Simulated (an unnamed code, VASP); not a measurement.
# Cross-check of Hf2CS2 (Hf2CS2 MXene monolayer) between VASP and the unnamed code

Aim: how closely do two programs agree when they are given the same cell, functional and k mesh? The structure shown is the start of the unnamed-code relaxation below; VASP solves that cell, so the two are compared at the walk's first step.

Program: the unnamed code. Level of theory: plane waves, with VASP 6.6.1 beside it; PBE with D3(BJ). Results are calculated unless marked as measured.

## 1. Set-up

The cell holds 5 atoms: 2 S, 2 Hf and 1 C. Cell: a = 3.289 Å, b = 3.289 Å, c = 43.420 Å, α = 90.0°, β = 90.0°, γ = 120.0°. Vacuum lies along c.

## 2. The unnamed code: relaxation, PBE with D3(BJ)

The unnamed code runs on its default PAW (the set named soft_2) files.

The two programs are compared at the cell with which this relaxation starts, whose forces are those of its first step.

Input file input.yaml:

```yaml
crystal:
  lattice:
    - [3.289, 0.0, 0.0]
    - [-1.6445, 2.848357553, 0.0]
    - [0.0, 0.0, 43.4202985289]
  atoms:
    - { symbol: S, position: [0.3333333333, 0.6666666667, 0.428371076] }
    - { symbol: Hf, position: [0.6666666667, 0.3333333333, 0.4701118643] }
    - { symbol: C, position: [0.0, 0.0, 0.5] }
    - { symbol: Hf, position: [0.3333333333, 0.6666666667, 0.5298881357] }
    - { symbol: S, position: [0.6666666667, 0.3333333333, 0.571628924] }
  periodic: [true, true, false]
kpoints:
  mp_grid: { grid: [12, 12, 1] }
hamiltonian:
  xc: pbe
  dispersion: d3bj
scf:
  occupations: { method: fermi_dirac, width: 0.05 }
  convergence: { dr2_threshold: 1.0e-09 }
relax:
  f_tol: 0.004
  max_steps: 90
  cell: {}
output:
  write_potential: true
  write_density: true
  volumetric_format: npy
```

Launch:

```sh
> dft run input.yaml --threads 2 --pin off --max-ram 3072MiB --backend cpu --events-out ev --progress --plain --runs-dir out
```

Numbers of over 12 decimals in the logs are rounded to 6 here.

The program printed:

```text
Warning: relax.cell: scf.convergence.dr2_threshold = 1e-9 eV is looser than the 1.90043192953e-10 eV advised for a relaxation that steers and ends on the stress (1e-10 eV for each atom of the cell: 5, times the square of relax.cell.stress_2d_tol = 0.05 N/m over 16.2 Å (the atoms' height at the walk's start and 5 Å past either face), 3.083e-2 GPa, over a crystal's default 0.05). What an SCF threshold leaves in a stress goes as its square root, and in the free energy as the threshold itself, and one threshold admits the most on a small cell: [figures from the program's tests cut] Set scf.convergence.dr2_threshold to 1.90043192953e-10 eV or tighter. [rest of the remark cut]
Engine: dft, aarch64-unknown-linux-gnu
Pseudopotentials: kind: paw
Pseudopotential: S, paw, valence charge 6, recommended cutoff 420 eV (normal), S.paw
Pseudopotential: Hf, paw, valence charge 26, recommended cutoff 420 eV (normal), Hf.paw
Pseudopotential: C, paw, valence charge 4, recommended cutoff 420 eV (normal), C.paw
Functional definition: PBE
  parameter kappa = 0.804
  parameter beta = 0.066725
  exchange = pbe_x(kappa = kappa, mu = beta*pi^2/3)
  correlation = pbe_c(beta = beta)
Crystal: 5 atoms, lattice volume = 406.772 Å³
Basis set: ecut = 420 eV, 8101 PW (Γ), exchange–correlation on 48×48×600 points (8 copies of the dense FFT grid, shifted against one another)
Bands: 41, of which v1, the nominal top of the filled ones, is band 34 counted from 1 (33 counted from 0)
Symmetry: 12 space group operations
Space group: P-3m1 (ITA 164), of the structure as read, at distance tolerance 7.4e-5 Å
k-points: 19 of 144
Non-local potential: S, projectors of the file, l = 0: 2, l = 1: 2, l = 2: 2
Non-local potential: Hf, projectors of the file, l = 0: 3, l = 1: 2, l = 2: 2, l = 3: 3
Non-local potential: C, projectors of the file, l = 0: 2, l = 1: 2, l = 2: 1
PAW form: soft (Blöchl's): semilocal exchange-correlation on the pseudo side does not see the compensation charge
PAW one-centre angular grid: S, 110 points (default); XC on 64 Gauss nodes
PAW one-centre angular grid: Hf, 590 points (default); XC on 64 Gauss nodes
PAW one-centre angular grid: C, 110 points (default); XC on 64 Gauss nodes
Initial density: superposition of atomic densities (neutral atoms: chi_scale 0, normalization atom), corrected by the library's trained network
Initial wavefunctions: pseudopotential atomic-orbital guess
Functional: x = pbe(κ = 0.804, μ = 0.219515), c = pbe(β = 0.066725)
SCF iter   1: F=—  HF=-33504.694901 eV  |F-HF|=—  |Δ(HF+E_count)|=         —  Δρ=1.95e-3  dr2=4.71e-2  ethr=1.77e-3  ⟨swp⟩=13.8  Hψ=5063  notcnv=0  defer=7
preconditioner: auto → LDOS  [insulator: Δε(μ)=0.166 eV  Ē_g=16.152 eV  σ=0.050 eV  W_gap=0.51  n_scr=26 (ndim 8)  ℏωp=14.7 eV  f_vac=0.777  D(μ)=2.20/eV (n_scr^D=12)  ε∞_Penn≈1.8  β→1.0]
SCF iter   2: F=—  HF=-33504.693447 eV  |F-HF|=—  |Δ(HF+E_count)|=   1.45e-3  Δρ=1.40e-3  dr2=1.02e-2  ethr=6.93e-5  ⟨swp⟩=3.7  Hψ=2137  notcnv=0  defer=29
SCF iter   3: F=—  HF=-33504.691607 eV  |F-HF|=—  |Δ(HF+E_count)|=   1.84e-3  Δρ=4.65e-4  dr2=1.82e-3  ethr=1.50e-5  ⟨swp⟩=3.2  Hψ=1920  notcnv=0  defer=29
SCF iter   4: F=—  HF=-33504.691218 eV  |F-HF|=—  |Δ(HF+E_count)|=   3.90e-4  Δρ=1.20e-4  dr2=1.20e-4  ethr=2.67e-6  ⟨swp⟩=3.8  Hψ=1990  notcnv=0  defer=29
SCF iter   5: F=—  HF=-33504.691212 eV  |F-HF|=—  |Δ(HF+E_count)|=   5.84e-6  Δρ=3.31e-5  dr2=3.97e-6  ethr=1.77e-7  ⟨swp⟩=2.8  Hψ=1657  notcnv=0  defer=29
SCF iter   6: F=—  HF=-33504.690955 eV  |F-HF|=—  |Δ(HF+E_count)|=   2.56e-4  Δρ=1.36e-5  dr2=5.62e-7  ethr=5.84e-9  ⟨swp⟩=4.0  Hψ=2242  notcnv=0  defer=29
SCF iter   7: F=—  HF=-33504.690956 eV  |F-HF|=—  |Δ(HF+E_count)|=   1.13e-6  Δρ=4.29e-6  dr2=6.27e-8  ethr=8.27e-10  ⟨swp⟩=3.2  Hψ=1800  notcnv=0  defer=29
SCF iter   8: F=—  HF=-33504.690957 eV  |F-HF|=—  |Δ(HF+E_count)|=   2.10e-7  Δρ=1.13e-6  dr2=3.48e-9  ethr=9.22e-11  ⟨swp⟩=3.6  Hψ=1892  notcnv=0  defer=29
SCF iter   9: F=-33504.690957 eV  HF=-33504.690957 eV  |F-HF|=7.12e-9  |Δ(HF+E_count)|=   6.57e-8  Δρ=1.92e-7  dr2=2.59e-10  ethr=1.47e-12  ⟨swp⟩=14.1  Hψ=8229  notcnv=0
SCF 1 converged in 9 iterations: F = -33504.690957 eV  dr2 = 2.59e-10
  greatest PAW one-centre occupation: 0.998 electrons in one spin orbital (limit 2), on the Hf atom at site 3 (counted from 0), in its partial waves of l = 0
[...]
SCF 7 converged in 7 iterations: F = -33505.269485 eV  dr2 = 2.57e-10
relax step   7: F+E_penalty+E_count = -33505.26948461 eV  Δ(F+E_penalty+E_count) = -4.588e-3 eV  max|allowed force component| = 1.126e-3 eV/Å  Δτ_max = 0.0000 Å  P = +0.052 N/m  Ω = 437.019 Å³  fix = [c, alpha, beta]  reactions: c +0.000 N/m  stress off target by 5.19e-2 N/m on what of the cell is left free  SCF on the basis re-selected at this cell (its energy is not comparable with the rows above)  (7 SCF iters)
[...]
relax step   8: F+E_penalty+E_count = -33505.26947513 eV  Δ(F+E_penalty+E_count) = +9.489e-6 eV  max|allowed force component| = 1.028e-4 eV/Å  Δτ_max = 0.0005 Å  P = +0.008 N/m  Ω = 437.192 Å³  energy of the carried Pulay correction = -1.745e-5 eV  fix = [c, alpha, beta]  reactions: c +0.000 N/m  (6 SCF iters, accepted)
[...]
relax step   9: F+E_penalty+E_count = -33505.26948888 eV  Δ(F+E_penalty+E_count) = -1.375e-5 eV  max|allowed force component| = 1.059e-4 eV/Å  Δτ_max = 0.0000 Å  P = +0.008 N/m  Ω = 437.192 Å³  fix = [c, alpha, beta]  reactions: c +0.000 N/m  stress off target by 8.15e-3 N/m on what of the cell is left free  SCF on the basis re-selected at this cell (its energy is not comparable with the rows above)  (5 SCF iters)
basis re-selected at this cell: Δ(F+E_penalty+E_count) = -1.375e-5 eV, ΔP = +0.000 N/m vs the last step (what re-selecting the basis moved, of the pressure what is left beyond the Pulay correction that the steps carried, after the strain that the cell walked since its last selection, with what the two solves' SCF thresholds leave and, on support functions, any second-order correction that the steps lacked; it is no m [...]
SCF converged after 5 iterations
Free energy (F): -33505.269489 eV
Harris-Foulkes:  -33505.269489 eV  (|F-HF|=7.44e-9)
Internal energy: -33505.264958 eV  (E = F + TS)
E sigma→0 (E₀):  -33505.267224 eV
Entropy (-TS):   -0.004531 eV (-0.906 meV/atom)
Fermi energy:    -6.227585 eV
--- Per-component energies (eV) ---
  E_band       = -1460.117206
  E_kinetic    = 1146.571798
  E_local      = -379615.204583  (includes V_loc(G=0)·N_el)
  E_nonlocal   = -2403.714338
  E_hartree    = 188674.730942
  E_xc         = -843.243765
  E_vxc        = -768.046603  (∫ρ·V_xc dr)
  E_paw        = -15154.342063  (= ΣΔE_a)
  E_vpaw       = 2830.822078  (= ΣTr[D̂ρ^β])
  E_aug_tail   = 0.000007  (compensation charges beyond the density's cutoff)
  E_ewald      = 174691.337600
  E_disp       = -1.400555  (pairwise vdW)
  E_smearing   = -0.004531  (= −TS)
  E_closure    = -0.000000  (closes the sum)
  Σ components = -33505.269489   (vs F -33505.269489, Δ=0.00e0)
--- Forces (eV/Å), atoms counted from 1 ---
  atom   1  S      0.00000000     0.00000000    -0.00006115
  atom   2  Hf    -0.00000000    -0.00000000    -0.00010594
  atom   3  C      0.00000000     0.00000000     0.00000000
  atom   4  Hf     0.00000000     0.00000000     0.00010594
  atom   5  S     -0.00000000    -0.00000000     0.00006115
  max |Σ_I F_I| component: 2.31e-18 eV/Å
--- 2D stress c σ (N/m, compression-positive) ---
        0.008150      -0.000000      -0.000000
       -0.000000       0.008150      -0.000000
       -0.000000      -0.000000       0.000000
  P = ½ c Tr σ = 0.0081 N/m
--- Band table (eV; the first three rows and the last of 19) ---
  k-point 0: bands = [... 30 lower, -7.3753, -6.7586, -5.6517, -5.6517, -4.5138, -4.5138, -4.2560, -2.6836, ... 3 higher]
  k-point 1: bands = [... 30 lower, -7.3839, -6.5450, -6.3871, -6.0133, -4.6201, -4.1610, -3.9472, -2.7335, ... 3 higher]
  k-point 2: bands = [... 30 lower, -7.6564, -7.4441, -6.5847, -6.5096, -5.1216, -3.6519, -3.4383, -2.8073, ... 3 higher]
  k-point 18: bands = [... 30 lower, -8.5932, -8.3212, -8.2644, -8.2644, -3.2107, -3.2107, -3.1630, -1.4165, ... 3 higher]
  the weakly bound empty levels are not read free of the cell's end (no_gap_told)
--- Relaxed structure (7 steps of the walk, 6 accepted, 2 SCFs on fresh bases) ---
  F+E_penalty+E_count = -33505.26948888 eV   max|allowed force component| = 1.059e-4 eV/Å   (the final SCF, on the basis selected at the relaxed cell)
  cell:  # Å, volume = 437.1923 Å³
    - [3.409766, 0, 0]
    - [-1.704883, 2.952944, 0]
    - [0, 0, 43.4202985289]
  atoms:
    - { symbol: S, position: [0.333333, 0.666667, 0.433726] }
    - { symbol: Hf, position: [0.666667, 0.333333, 0.469656] }
    - { symbol: C, position: [0, 0, 0.5] }
    - { symbol: Hf, position: [0.333333, 0.666667, 0.530344] }
    - { symbol: S, position: [0.666667, 0.333333, 0.566274] }
```

The job ended after 1.9 min (2 threads of Arm Neoverse V2, shared host; peak memory 0.8 GiB).

## 3. VASP: single point, PBE with D3(BJ), start cell

The same cell, functional, mesh and smearing now go to VASP, with its own data sets.

Lines of VASP's logs that name or quote its potential files are left out.

Input file INCAR:

```
SYSTEM = Hf2CS2
PREC = Accurate
ENCUT = 520
EDIFF = 1E-06
NELM = 120
ISMEAR = -1
SIGMA = 0.05
LREAL = .FALSE.
ALGO = Normal
GGA = PE
IVDW = 12
NBANDS = 24
LASPH = .TRUE.
LORBIT = 11
LWAVE = .FALSE.
LCHARG = .FALSE.
ISIF = 2
LDIPOL = .TRUE.
IDIPOL = 3
DIPOL = 0.5 0.5 0.5
LVHAR = .TRUE.
GGA_COMPAT = .FALSE.
NELMDL = -8
KPAR = 2
```

Input file POSCAR:

```
Hf2CS2
1.0
    3.2890000000      0.0000000000      0.0000000000
   -1.6445000000      2.8483580000      0.0000000000
    0.0000000000      0.0000000000     43.4202990000
S Hf C
2 2 1
Direct
    0.3333333333      0.6666666667      0.4283710713
    0.6666666667      0.3333333333      0.5716289287
    0.6666666667      0.3333333333      0.4701118594
    0.3333333333      0.6666666667      0.5298881406
    0.0000000000      0.0000000000      0.5000000000
```

Input file KPOINTS:

```
Automatic mesh
0
Gamma
12 12 1
0 0 0
```

The projector-augmented-wave data sets are S, Hf_pv and C (PBE family, release 64).

Launch:

```sh
> mpirun -np 2 vasp_std
```

The program printed:

```text
[banner, memory and clock lines left out]
running    2 mpi-ranks, on    1 nodes
 distrk:  each k-point on    1 cores,    2 groups
 distr:  one band on    1 cores,    1 groups

 POSCAR found type information on POSCAR S HfC
 POSCAR found :  3 types and       5 ions
 LDA part: xc-table for (Slater+PW92), standard interpolation
 POSCAR, INCAR and KPOINTS ok, starting setup
 FFT: planning ... GRIDC
 FFT: planning ... GRID_SOFT
 FFT: planning ... GRID
 WAVECAR not read
 entering main loop
       N       E                     dE             d eps       ncg     rms          rms(c)
DAV:   1     0.216990787748E+03    0.21699E+03   -0.16186E+04  1200   0.111E+03
DAV:   2    -0.195002270058E+02   -0.23649E+03   -0.23025E+03  1336   0.223E+02
DAV:   3    -0.467501965330E+02   -0.27250E+02   -0.26866E+02  1176   0.725E+01
DAV:   4    -0.476039231160E+02   -0.85373E+00   -0.84958E+00  1264   0.145E+01
DAV:   5    -0.476293988315E+02   -0.25476E-01   -0.25458E-01  1232   0.225E+00
DAV:   6    -0.476306241454E+02   -0.12253E-02   -0.12251E-02  1280   0.501E-01
DAV:   7    -0.476306835729E+02   -0.59428E-04   -0.59422E-04  1280   0.995E-02
DAV:   8    -0.476306865114E+02   -0.29385E-05   -0.29384E-05  1184   0.216E-02    0.776E+01
DAV:   9    -0.429797678969E+02    0.46509E+01   -0.21690E+01  1072   0.198E+01    0.557E+01
DAV:  10    -0.429609039733E+02    0.18864E-01   -0.32099E+00  1144   0.965E+00    0.762E+00
DAV:  11    -0.428612101804E+02    0.99694E-01   -0.57676E-01  1200   0.360E+00    0.254E+00
DAV:  12    -0.428526643230E+02    0.85459E-02   -0.71296E-02  1160   0.139E+00    0.104E+00
DAV:  13    -0.428515123104E+02    0.11520E-02   -0.15980E-02  1232   0.735E-01    0.455E-01
DAV:  14    -0.428511113192E+02    0.40099E-03   -0.46950E-03  1200   0.344E-01    0.367E-01
[...]
DAV:  19    -0.428516172094E+02   -0.23905E-03   -0.41650E-05  1160   0.216E-02    0.743E-03
DAV:  20    -0.428517204879E+02   -0.10328E-03   -0.39971E-06  1056   0.819E-03    0.836E-03
DAV:  21    -0.428517825165E+02   -0.62029E-04   -0.54639E-06   984   0.654E-03    0.557E-03
DAV:  22    -0.428518214286E+02   -0.38912E-04   -0.78608E-07   880   0.337E-03    0.492E-03
DAV:  23    -0.428518350003E+02   -0.13572E-04   -0.15145E-07   832   0.178E-03    0.192E-03
DAV:  24    -0.428518446320E+02   -0.96317E-05   -0.21316E-07   808   0.133E-03    0.510E-04
DAV:  25    -0.428518505437E+02   -0.59117E-05   -0.15379E-07   784   0.106E-03    0.752E-04
DAV:  26    -0.428518513910E+02   -0.84730E-06   -0.13877E-08   720   0.413E-04
   1 F= -.44311232E+02 E0= -.44302289E+02  d E =-.178871E-01
```

OUTCAR, selected parts (step 3):

```text
ion  position               nearest neighbor table
   1  0.333  0.667  0.428-   3 2.63   3 2.63   3 2.63
   2  0.667  0.333  0.572-   4 2.63   4 2.63   4 2.63
   3  0.667  0.333  0.470-   5 2.30   5 2.30   5 2.30   1 2.63   1 2.63   1 2.63   4 3.22   4 3.22
                             4 3.22
   4  0.333  0.667  0.530-   5 2.30   5 2.30   5 2.30   2 2.63   2 2.63   2 2.63   3 3.22   3 3.22
                             3 3.22
   5  0.000  0.000  0.500-   3 2.30   4 2.30   3 2.30   4 2.30   3 2.30   4 2.30

  LATTYP: Found a hexagonal cell.
 ALAT       =     3.2890000000
 C/A-ratio  =    13.2016719368

 Subroutine GETGRP returns: Found 12 space group operations
 (whereof 12 operations were pure point group operations)

The static configuration has the point symmetry D_3d.

 Found     19 irreducible k-points:

   k-points           NKPTS =     19   k-points in BZ     NKDIM =     19   number of bands    NBANDS=     24

   dimension x,y,z NGX =    24 NGY =   24 NGZ =  324
   dimension x,y,z NGXF=    48 NGYF=   48 NGZF=  648

   ENCUT  =  520.0 eV  38.22 Ry    6.18 a.u.   6.12  6.12 80.73*2*pi/ulx,y,z

   NELECT =      36.0000    total number of electrons

 k-points in reciprocal lattice and weights: Automatic mesh
   0.00000000  0.00000000  0.00000000       0.007
   0.08333333  0.00000000  0.00000000       0.042
   0.16666667  0.00000000  0.00000000       0.042
   0.25000000  0.00000000  0.00000000       0.042
   0.33333333  0.00000000  0.00000000       0.042
   0.41666667 -0.00000000  0.00000000       0.042
   0.50000000  0.00000000  0.00000000       0.021
   0.08333333  0.08333333  0.00000000       0.042
   0.16666667  0.08333333  0.00000000       0.083
[...]
0.33333333  0.25000000  0.00000000       0.083
   0.33333333  0.33333333  0.00000000       0.014

 dipolmoment           0.000000      0.000000      0.000000 electrons x Angstroem

 average (electrostatic) potential at core
       1 -94.5447       2 -94.5447       3 -45.7010       4 -45.7010       5 -57.7593

 E-fermi :  -3.8326

 k-point     1 :       0.0000    0.0000    0.0000
  band No.  band energies     occupation
    ...
     12      -6.4770      2.00000
     13      -6.4770      2.00000
     14      -5.3091      2.00000
     15      -4.0405      1.96924
     16      -4.0405      1.96923
     17      -2.9601      0.00000
     18      -2.9601      0.00000
     19      -2.6818      0.00000
     20      -2.1054      0.00000
     21      -2.1054      0.00000
    ...

 k-point     2 :       0.0833    0.0000    0.0000
  band No.  band energies     occupation
    ...
     12      -6.4336      2.00000
     13      -6.1911      2.00000
     14      -5.4853      2.00000
     15      -4.3082      1.99985
     16      -4.0587      1.97851
     17      -3.7110      0.16161
     18      -3.2965      0.00004
     19      -2.6365      0.00000
     20      -2.0567      0.00000
     21      -1.8192      0.00000
    ...

 k-point     3 :       0.1667    0.0000    0.0000
  band No.  band energies     occupation
    ...
     13      -6.1042      2.00000
     14      -5.8652      2.00000
     15      -5.0048      2.00000
     16      -4.7132      2.00000
     17      -4.1819      1.99815
     18      -3.7242      0.20537
     19      -3.1211      0.00000
     20      -1.8094      0.00000
     21      -1.3483      0.00000
     22      -0.3307      0.00000
    ...

 Edisp (eV)   -1.45938

  Total       2.02098     2.02098    -6.64875    -0.00000     0.00000     0.00000
  in kB       7.96014     7.96014   -26.18780    -0.00000     0.00000     0.00000
  external pressure =       -3.42 kB  Pullay stress =        0.00 kB

  energy-cutoff  :      520.00
  volume of cell :      406.77
      direct lattice vectors                 reciprocal lattice vectors
     3.289000000  0.000000000  0.000000000     0.304043782  0.175539732  0.000000000
    -1.644500000  2.848358000  0.000000000     0.000000000  0.351079464  0.000000000
     0.000000000  0.000000000 43.420299000     0.000000000  0.000000000  0.023030703

 POSITION                                       TOTAL-FORCE (eV/Angst)
 -----------------------------------------------------------------------------------
     -0.00000      1.89891     18.60000         0.000000      0.000000      1.876272
      1.64450      0.94945     24.82030        -0.000000     -0.000000     -1.876272
      1.64450      0.94945     20.41240         0.000000     -0.000000     -1.944527
     -0.00000      1.89891     23.00790         0.000000      0.000000      1.944527
      0.00000      0.00000     21.71015         0.000000      0.000000      0.000000
 -----------------------------------------------------------------------------------
    total drift:                                0.000000     -0.000000      0.000000

  FREE ENERGIE OF THE ION-ELECTRON SYSTEM (eV)
  ---------------------------------------------------
  free  energy   TOTEN  =       -44.3112320367 eV

  energy  without entropy=      -44.2933449687  energy(sigma->0) =      -44.30228850

 vacuum level on the upper side and lower side of the slab         2.291         2.291

 total charge
# of ion       s       p       d       tot
------------------------------------------
    1        1.365   2.314   0.000   3.679
    2        1.365   2.314   0.000   3.679
    3        0.312   6.578   1.619   8.509
    4        0.312   6.578   1.619   8.509
    5        0.874   1.534   0.000   2.408
--------------------------------------------------
tot          4.229  19.318   3.238  26.784

[... 3 further parts left out ...]
```

Harder data sets than Hf_pv exist (the GW ones), and pressures, volumes and forces can shift noticeably with them.

## 4. Comparison

Known differences besides the potentials themselves: the unnamed code cuts the interaction across the vacuum, VASP repeats the sheet with a dipole correction (LDIPOL); the data sets hold 68 valence electrons in the unnamed code (on its default PAW (the set named soft_2) files) and 36 in VASP; the cutoff is 420 eV in the unnamed code and 520 eV in VASP. Total energies have different zeros and are not compared.

Forces (eV/Å; atoms numbered as in POSCAR):

| atom | unnamed code x, y, z | VASP x, y, z |
| --- | --- | --- |
| S1 | 0.000, 0.000, 1.828 | 0.000, 0.000, 1.876 |
| S2 | 0.000, 0.000, -1.828 | 0.000, 0.000, -1.876 |
| Hf3 | 0.000, 0.000, -1.945 | 0.000, 0.000, -1.945 |
| Hf4 | 0.000, 0.000, 1.945 | 0.000, 0.000, 1.945 |
| C5 | 0.000, 0.000, 0.000 | 0.000, 0.000, 0.000 |

The forces differ by 17 meV/Å r.m.s., which is 1.8 % of the r.m.s. force of 0.987 eV/Å (both taken over all components). Where the cell holds vacuum, a pressure given here is an average over it and none of the material.

## 5. Summary of results

```yaml
r_m_s_force_difference_single_point_pbe_with_d3_bj_start_cell: 1.8 % of the r.m.s. force
```

**Reading.** The r.m.s. force difference is 1.8 % of the r.m.s. force (single point, PBE with D3(BJ), start cell), within the 3 % picked in this series as the mark of a large difference. The data sets hold unlike numbers of valence electrons (68 in the unnamed code and 36 in VASP), so part of the differences may come from the potentials. Such differences can come from data sets, numerical settings and the points named under the comparisons, not from the functional's error against experiment.

[Lines on the potential files, build, host, timing and source positions are cut from VASP's logs without a mark.]

[Logs are printed without paths, hosts, clocks, repeated set-up lines and the standing remarks that a program may print on its own settings, such as how far it seeks lower states.]

[Hosts, paths, dates, database ids (printed as entryN), source tags and the programs' standing remarks are cut or masked in the printed files.]

[VASP runs that did not converge can be left out without a line of their own.]
